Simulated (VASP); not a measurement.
# WSeS in VASP: single point with PBEsol+D3(BJ)

Aim: the single point of WSeS with PBEsol+D3(BJ).

Program: VASP 6.6.1. These are calculated values, not measurements. Logs are shortened: lines on timing, memory, paths and dates and some standing lists are left out, and cuts for length are marked.

## (1) The cell of the first run

The cell holds a sheet with vacuum, 3 atoms: a = 3.181 Å, b = 3.181 Å, c = 30.200 Å, α = 90.00°, β = 90.00°, γ = 120.00°.

## (2) Single point, PBEsol+D3(BJ)

Input file INCAR:

```
SYSTEM = WSeS
ALGO = Normal ; DIPOL = 0.5 0.5 0.284
EDIFF = 1E-6 ; ENCUT = 400
GGA = PS ; GGA_COMPAT = .FALSE.
IDIPOL = 3 ; ISIF = 2
ISMEAR = 0 ; IVDW = 12
LASPH = .TRUE. ; LCHARG = .FALSE.
LDIPOL = .TRUE. ; LREAL = .FALSE.
LWAVE = .FALSE. ; NBANDS = 20
NELM = 120 ; NELMDL = -8
PREC = Accurate ; SIGMA = 0.03
```

Input file KPOINTS:

```
k-points
0
G
  12 12 1
  0 0 0
```

Input file POSCAR:

```
WSeS
1.0
    3.1813367904      0.0000000000      0.0000000000
   -1.5906683952      2.7551184785      0.0000000000
    0.0000000000      0.0000000000     30.1999999990
S W Se
1 1 1
Direct
    0.6666666667      0.3333333333      0.2310899017
    0.3333333333      0.6666666667      0.2820894492
    0.6666666667      0.3333333333      0.3388074041
```

Potentials or basis: VASP PAW PBE potentials, release 64 (S, W_sv, Se).

Launch:

```
cat potpaw_PBE.64/S/POTCAR potpaw_PBE.64/W_sv/POTCAR potpaw_PBE.64/Se/POTCAR > POTCAR
mpirun -np 1 vasp_std > vasp.out
```

OUTCAR:

```text
SYSTEM = WSeS
   EDIFF = 1E-6
   ENCUT = 400
   GGA = PS
   ISIF = 2
   ISMEAR = 0
   IVDW = 12
   LASPH = .TRUE.
   LREAL = .FALSE.
   NELM = 120
   NELMDL = -8
   PREC = Accurate
 IVDW          = 12

 ion  position               nearest neighbor table
   1  0.667  0.333  0.231-   2 2.40   2 2.40   2 2.40
   2  0.333  0.667  0.282-   1 2.40   1 2.40   1 2.40   3 2.51   3 2.51   3 2.51
   3  0.667  0.333  0.339-   2 2.51   2 2.51   2 2.51

  LATTYP: Found a hexagonal cell.
 ALAT       =     3.1813367904
 C/A-ratio  =     9.4928647888

  Lattice vectors:

 A1 = (   3.1813367904,   0.0000000000,   0.0000000000)
 A2 = (  -1.5906683952,   2.7551184785,   0.0000000000)
 A3 = (   0.0000000000,   0.0000000000,  30.1999999990)

Analysis of symmetry for initial positions (statically):
=====================================================================
 Subroutine PRICEL returns:
 Original cell was already a primitive cell.

 Routine SETGRP: Setting up the symmetry group for a
 hexagonal supercell.

 Subroutine GETGRP returns: Found  6 space group operations
 (whereof  6 operations were pure point group operations)
 out of a pool of 24 trial point group operations.

The static configuration has the point symmetry C_3v.

Analysis of symmetry for dynamics (positions and initial velocities):
=====================================================================
 Subroutine PRICEL returns:
 Original cell was already a primitive cell.

 Routine SETGRP: Setting up the symmetry group for a
 hexagonal supercell.

 Subroutine GETGRP returns: Found  6 space group operations
 (whereof  6 operations were pure point group operations)
 out of a pool of 24 trial point group operations.

The dynamic configuration has the point symmetry C_3v.

 Subroutine INISYM returns: Found  6 space group operations
 (whereof  6 operations are pure point group operations),
 and found     1 'primitive' translations

----------------------------------------------------------------------------------------

                                     Primitive cell

  volume of cell :     264.7018

  direct lattice vectors                    reciprocal lattice vectors
     3.181336790  0.000000000  0.000000000     0.314333271  0.181480399  0.000000000
    -1.590668395  2.755118479  0.000000000     0.000000000  0.362960797  0.000000000
     0.000000000  0.000000000 30.199999999     0.000000000  0.000000000  0.033112583

  length of vectors
     3.181336790  3.181336790 30.199999999     0.362960797  0.362960797  0.033112583

  position of ions in fractional coordinates (direct lattice)
     0.666666667  0.333333333  0.231089902
     0.333333333  0.666666667  0.282089449
     0.666666667  0.333333333  0.338807404

  ion indices of the primitive-cell ions
   primitive index   ion index
                 1           1
                 2           2
                 3           3

----------------------------------------------------------------------------------------

 KPOINTS: k-points

Automatic generation of k-mesh.
 Grid dimensions read from file:
 generate k-points for:   12   12    1

 Generating k-lattice:

  Cartesian coordinates                     Fractional coordinates (reciprocal lattice)
     0.026194439  0.015123367  0.000000000     0.083333333  0.000000000  0.000000000
     0.000000000  0.030246733  0.000000000     0.000000000  0.083333333  0.000000000
     0.000000000  0.000000000  0.033112583     0.000000000  0.000000000  1.000000000

  Length of vectors
     0.030246733  0.030246733  0.033112583

  Shift w.r.t. Gamma in fractional coordinates (k-lattice)
     0.000000000  0.000000000  0.000000000

 Subroutine IBZKPT returns following result:
 ===========================================

 Found     19 irreducible k-points:

 Following reciprocal coordinates:
            Coordinates               Weight
  0.000000  0.000000  0.000000      1.000000
  0.083333  0.000000  0.000000      6.000000
  0.166667  0.000000  0.000000      6.000000
  0.250000  0.000000  0.000000      6.000000
  0.333333  0.000000  0.000000      6.000000
  0.416667  0.000000  0.000000      6.000000
[... 11 lines left out ...]
  0.333333  0.250000  0.000000     12.000000
  0.333333  0.333333  0.000000      2.000000
   k-points           NKPTS =     19   k-points in BZ     NKDIM =     19   number of bands    NBANDS=     20
   number of dos      NEDOS =    301   number of ions     NIONS =      3
   total plane-waves  NPLWV = 115200
   dimension x,y,z NGX =    24 NGY =   24 NGZ =  200
   dimension x,y,z NGXF=    48 NGYF=   48 NGZF=  400
   ions per type =               1   1   1
   NGX,Y,Z   is equivalent  to a cutoff of  12.54, 12.54, 11.01 a.u.
   NGXF,Y,Z  is equivalent  to a cutoff of  25.08, 25.08, 22.02 a.u.
 SYSTEM =  WSeS
   PREC   = accura    normal or accurate (medium, high low for compatibility)
   ISTART =      0    job   : 0-new  1-cont  2-samecut
   ICHARG =      2    charge: 1-file 2-atom 10-const
   ISPIN  =      1    spin polarized calculation?
   LNONCOLLINEAR =      F non collinear calculations
   LSORBIT =      F    spin-orbit coupling
   LASPH  =      T    aspherical Exc in radial PAW
   ENCUT  =  400.0 eV  29.40 Ry    5.42 a.u.   5.19  5.19 49.25*2*pi/ulx,y,z
   NELM   =    120;   NELMIN=  2; NELMDL= -8     # of ELM steps
   EDIFF  = 0.1E-05   stopping-criterion for ELM
   LREAL  =      F    real-space projection
   EDIFFG = 0.1E-04   stopping-criterion for IOM
   NSW    =      0    number of steps for IOM
   IBRION =     -1    ionic relax: 0-MD 1-quasi-New 2-CG
   NFREE  =      0    steps in history (QN), initial steepest desc. (CG)
   ISIF   =      2    stress and relaxation
   ISYM   =      2    0-nonsym 1-usesym 2-fastsym
   POTIM  = 0.5000    time-step for ionic-motion
   TEBEG  =    0.0;   TEEND  =   0.0 temperature during run
   PSTRESS=    0.0 pullay stress
   NELECT =      26.0000    total number of electrons
   NUPDOWN=      -1.0000    fix difference up-down
   EMIN   =  10.00;   EMAX   =-10.00  energy-range for DOS
   EFERMI =   0.00;   METHOD = LEGACY
   ISMEAR =     0;   SIGMA  =   0.03  broadening in eV -4-tet -1-fermi 0-gaus
   EFERMI_NEDOS =   21; number of points for ismear=-14 and -15
   IALGO  =     38    algorithm
   IMIX   =      4    mixing-type and parameters
     AMIX     =   0.40;   BMIX     =  1.00
     AMIX_MAG =   1.60;   BMIX_MAG =  1.00
  volume/ion in A,a.u.               =      88.23       595.43
  Fermi-wavevector in a.u.,A,eV,Ry     =   0.755348  1.427400  7.762809  0.570550
  Thomas-Fermi vector in A             =   1.853222
   LORBIT       =      0    0 simple, 1 ext, 2 COOP (PROOUT), +10 PAW based schemes
   GGA     = PS    functional components
   LHFCALC =     F    Hartree Fock is set to
   AEXX    =    0.0000 exact exchange contribution
   IVDW    =    12    specifies the selected vdW correction
   LEPSILON=     F    determine dielectric tensor
   LRPA    =     F    only Hartree local field effects (RPA)
 non-spin polarized calculation
 Gauss-broadening in eV      SIGMA  =   0.03
  energy-cutoff  :      400.00
  volume of cell :      264.70
 maximum number of plane-waves:      4847
 NGX is ok and might be reduce to    24
   NGX = 11   NGY = 11   NGZ = 99

 number of electron      25.9999998 magnetization

 dipolmoment           0.000000      0.000000     -0.033140 electrons x Angstroem

 Free energy of the ion-electron system (eV)
  ---------------------------------------------------
  ext. energy  EPLUGINS =         0.00000000
  ---------------------------------------------------
  free energy    TOTEN  =       -24.20524886 eV

  energy without entropy =      -24.20524886  energy(sigma->0) =      -24.20524886

 E-fermi :  -2.6004     XC(G=0):  -2.6780

 val. band max:       -2.9151846606   @ k =   0.3333   0.3333   0.0000
 cond. band min:      -1.1199502647   @ k =   0.1667   0.1667   0.0000
 fundamental gap:      1.7952343958
 Fermi energy:        -2.6003632112

 k-point     1 :       0.0000    0.0000    0.0000
  band No.  band energies     occupation
      1     -76.7747      2.00000
      2     -41.0698      2.00000
      3     -40.8661      2.00000
      4     -40.8661      2.00000
      5     -17.9281      2.00000
      6     -16.3499      2.00000
[... 12 lines left out ...]
     19       2.3043      0.00000
     20       2.4593      0.00000

 k-point     2 :       0.0833    0.0000    0.0000
  band No.  band energies     occupation
      1     -76.7736      2.00000
      2     -41.0655      2.00000
      3     -40.8892      2.00000
      4     -40.8715      2.00000
      5     -17.8103      2.00000
      6     -16.2960      2.00000
[... 12 lines left out ...]
     19       2.4970      0.00000
     20       2.6364      0.00000

 k-point     3 :       0.1667    0.0000    0.0000
  band No.  band energies     occupation
      1     -76.7705      2.00000
      2     -41.0538      2.00000
      3     -40.9519      2.00000
      4     -40.8861      2.00000
      5     -17.4723      2.00000
      6     -16.1422      2.00000
[... 12 lines left out ...]
     19       2.9249      0.00000
     20       3.0602      0.00000

 k-point     4 :       0.2500    0.0000    0.0000
  band No.  band energies     occupation
      1     -76.7662      2.00000
      2     -41.0382      2.00000
      3     -41.0361      2.00000
      4     -40.9060      2.00000
      5     -16.9629      2.00000
      6     -15.9147      2.00000
[... 314 lines left out ...]
 k-point    18 :       0.3333    0.2500    0.0000
  band No.  band energies     occupation
      1     -76.7561      2.00000
      2     -41.1441      2.00000
      3     -41.0433      2.00000
      4     -40.9995      2.00000
      5     -15.4150      2.00000
      6     -15.2142      2.00000
[... 12 lines left out ...]
     19       4.6741      0.00000
     20       5.9830      0.00000

 k-point    19 :       0.3333    0.3333    0.0000
  band No.  band energies     occupation
      1     -76.7555      2.00000
      2     -41.1173      2.00000
      3     -41.0842      2.00000
      4     -40.9974      2.00000
      5     -15.3172      2.00000
      6     -15.1549      2.00000
[... 12 lines left out ...]
     19       4.0638      0.00000
     20       6.2640      0.00000

------------------------ aborting loop because EDIFF is reached ----------------------------------------

 vacuum level on the upper side and lower side of the slab       (xc-potential included)        -0.342         0.329

 Edisp (eV)   -0.81704

 E8    (eV) :    -0.5611

  FORCE on cell =-STRESS in cart. coord.  units (eV):
  Direction    XX          YY          ZZ          XY          YZ          ZX
  --------------------------------------------------------------------------------------
  -------------------------------------------------------------------------------------
  Total       0.08524     0.08524     0.12167     0.00000     0.00000     0.00000
  in kB       0.51593     0.51593     0.73641     0.00000     0.00000     0.00000
  external pressure =        0.59 kB  Pullay stress =        0.00 kB

 VOLUME and BASIS-vectors are now :
 -----------------------------------------------------------------------------
  energy-cutoff  :      400.00
  volume of cell :      264.70
      direct lattice vectors                 reciprocal lattice vectors
     3.181336790  0.000000000  0.000000000     0.314333271  0.181480399  0.000000000
    -1.590668395  2.755118479  0.000000000     0.000000000  0.362960797  0.000000000
     0.000000000  0.000000000 30.199999999     0.000000000  0.000000000  0.033112583

 POSITION                                       TOTAL-FORCE (eV/Angst)
 -----------------------------------------------------------------------------------
      1.59067      0.91837      6.97892        -0.000000      0.000000     -0.024039
     -0.00000      1.83675      8.51910         0.000000     -0.000000     -0.041448
      1.59067      0.91837     10.23198         0.000000      0.000000      0.065487
 -----------------------------------------------------------------------------------
    total drift:                                0.000000     -0.000000     -0.000555

  FREE ENERGIE OF THE ION-ELECTRON SYSTEM (eV)
  ---------------------------------------------------
  free  energy   TOTEN  =       -25.0222883580 eV

  energy  without entropy=      -25.0222883580  energy(sigma->0) =      -25.02228836

 vacuum level on the upper side and lower side of the slab         2.156         2.840
```

It took 2.3 min on 1 thread of Intel Xeon 8481C, shared host; peak memory 0.37 GiB.

Results:

```
Free energy                : -25.0223 eV
Largest force              : 0.065 eV/Å
Band gap on the k mesh     : 1.80 eV (least direct gap 1.94 eV)
Dispersion energy per atom : -0.272 eV
```

Forces on the atoms (eV/Å):
```
S    0.000  0.000 -0.024
W    0.000  0.000 -0.041
Se   0.000  0.000  0.065
```

Levels at points of the mesh, in eV from the valence-band top:
```
           k point  band 9  band 10  band 11  band 12  band 13  band 14  band 15  band 16  band 17  band 18
(0.00, 0.00, 0.00)   -2.65    -2.40    -1.16    -1.16    -0.24     3.10     3.10     3.39     3.39     4.56
(0.50, 0.00, 0.00)   -4.38    -3.22    -2.24    -0.97    -0.86     2.91     3.12     3.96     4.77     4.99
```

Caveat: the PAW data sets were made with another functional, which shifts forces and pressure a little; spin-orbit coupling is left out, which moves the levels of the heavy elements.
